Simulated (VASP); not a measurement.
Method: PBEsol GGA, VASP's PBE PAW potentials (set 64) (plane waves; VASP).

A VASP calculation is set up with these files.

**POSCAR**
```
B2O3
1
    3.9163955836    -2.3120364505     0.0000000000
    3.9163955836     2.3120364505     0.0000000000
    0.0000000000     0.0000000000     4.1380575165
B O
4 6
Direct
  0.3244136895   0.0057717630   0.5054820000
  0.6755863105   0.9942282370   1.0054820000
  0.9942282370   0.6755863105   0.5054820000
  0.0057717630   0.3244136895   1.0054820000
  0.2453316892   0.7546683108   0.5054820000
  0.7546683108   0.2453316892   1.0054820000
  0.6604360292   0.9210166989   0.5054820000
  0.3395639708   0.0789833011   0.0054820000
  0.0789833011   0.3395639708   0.5054820000
  0.9210166989   0.6604360292   0.0054820000
```

File KPOINTS:
```
Automatic mesh
0
Gamma
6 6 6
0 0 0
```

INCAR:
```
SYSTEM = B2O3
PREC = Accurate
ENCUT = 520
EDIFF = 1E-7
NELM = 100
ALGO = Normal
LREAL = .FALSE.
LASPH = .TRUE.
ISMEAR = 0
SIGMA = 0.01
GGA = PS
LWAVE = .FALSE.
LCHARG = .FALSE.
LCALCPOL = .TRUE.
DIPOL = 0.123 0.137 0.151
ISIF = 2
```

POTCAR, in this order: B O (PBE.64 set). Program: vasp_std.

What VASP printed:

**OSZICAR**
```
       N       E                     dE             d eps       ncg     rms          rms(c)
DAV:   1     0.278109847079E+03    0.27811E+03   -0.27861E+04  3120   0.157E+03
DAV:   2    -0.725198454409E+02   -0.35063E+03   -0.34072E+03  4022   0.360E+02
DAV:   3    -0.865852837425E+02   -0.14065E+02   -0.14008E+02  3744   0.764E+01
DAV:   4    -0.867436881192E+02   -0.15840E+00   -0.15821E+00  3760   0.876E+00
DAV:   5    -0.867463202506E+02   -0.26321E-02   -0.26315E-02  3702   0.110E+00    0.170E+01
DAV:   6    -0.808526324627E+02    0.58937E+01   -0.21241E+01  3708   0.278E+01    0.633E+00
DAV:   7    -0.806897284781E+02    0.16290E+00   -0.71497E-01  3756   0.489E+00    0.363E+00
DAV:   8    -0.806434245140E+02    0.46304E-01   -0.14748E-01  3732   0.274E+00    0.387E-01
DAV:   9    -0.806410788409E+02    0.23457E-02   -0.11188E-02  3732   0.818E-01    0.141E-01
DAV:  10    -0.806415200744E+02   -0.44123E-03   -0.17681E-03  3822   0.265E-01    0.668E-02
DAV:  11    -0.806416354868E+02   -0.11541E-03   -0.46550E-04  3738   0.176E-01    0.216E-02
DAV:  12    -0.806416256719E+02    0.98148E-05   -0.64796E-05  3744   0.721E-02    0.822E-03
DAV:  13    -0.806416327859E+02   -0.71140E-05   -0.16027E-05  3734   0.274E-02    0.479E-03
DAV:  14    -0.806416324921E+02    0.29381E-06   -0.20412E-06  3744   0.118E-02    0.888E-04
DAV:  15    -0.806416325655E+02   -0.73394E-07   -0.29788E-07  3276   0.382E-03
   1 F= -.80641633E+02 E0= -.80641633E+02  d E =-.974768E-27
```

OUTCAR:
```
------------------------ aborting loop because EDIFF is reached ----------------------------------------
  FORCE on cell =-STRESS in cart. coord.  units (eV):
  Direction    XX          YY          ZZ          XY          YZ          ZX
  --------------------------------------------------------------------------------------
  Total        5.2480630      4.6082380     15.6715642      0.0000000      0.0000000      0.0000000
  in kB      112.2023307     98.5230256    335.0542891      0.0000000      0.0000000      0.0000000
  external PRESSURE =     181.9265484 kB  Pullay stress =       0.0000000 kB
  volume of cell :       74.94
      direct lattice vectors                 reciprocal lattice vectors
     3.916395584 -2.312036450  0.000000000     0.127668411 -0.216259566  0.000000000
     3.916395584  2.312036450  0.000000000     0.127668411  0.216259566  0.000000000
     0.000000000  0.000000000  4.138057516     0.000000000  0.000000000  0.241659280
 POSITION                                       TOTAL-FORCE (eV/Angst)
 -----------------------------------------------------------------------------------
      1.29314     -0.73671      2.09171        -0.432923     -0.562701     -0.000000
      6.53965      0.73671      0.02268         0.432923      0.562701     -0.000000
      6.53965     -0.73671      2.09171         0.432923     -0.562701     -0.000000
      1.29314      0.73671      0.02268        -0.432923      0.562701     -0.000000
      3.91640      1.17760      2.09171         0.000000     -0.161046     -0.000000
      3.91640     -1.17760      0.02268         0.000000      0.161046     -0.000000
      6.19359      0.60247      2.09171         0.956860      0.378609     -0.000000
      1.63920     -0.60247      0.02268        -0.956860     -0.378609      0.000000
      1.63920      0.60247      2.09171        -0.956860      0.378609     -0.000000
      6.19359     -0.60247      0.02268         0.956860     -0.378609      0.000000
 -----------------------------------------------------------------------------------
    total drift:                                0.000000      0.000000      0.000215
  FREE ENERGIE OF THE ION-ELECTRON SYSTEM (eV)
  ---------------------------------------------------
  free  energy   TOTEN  =       -80.6416325655 eV

  energy  without entropy=      -80.6416325655  energy(sigma->0) =      -80.64163257

            Ionic dipole moment: p[ion]=(   -48.87662    -1.55369    20.75292 ) |e| Angst

 Total electronic dipole moment: p[elc]=(    -0.00000     0.00000    -1.08887 ) |e| Angst
```
(Selected blocks of OUTCAR.)

The structure comes from a computed database's B2O3 entry (Cmc2_1); how it stands against other phases isn't given here. That polar structure was relaxed first. Its atoms were then moved to the centrosymmetric arrangement (Cmcm) that serves as the nonpolar end of a polarization path. The cell above is this constructed reference, not a relaxed structure, so large forces and stress remain.
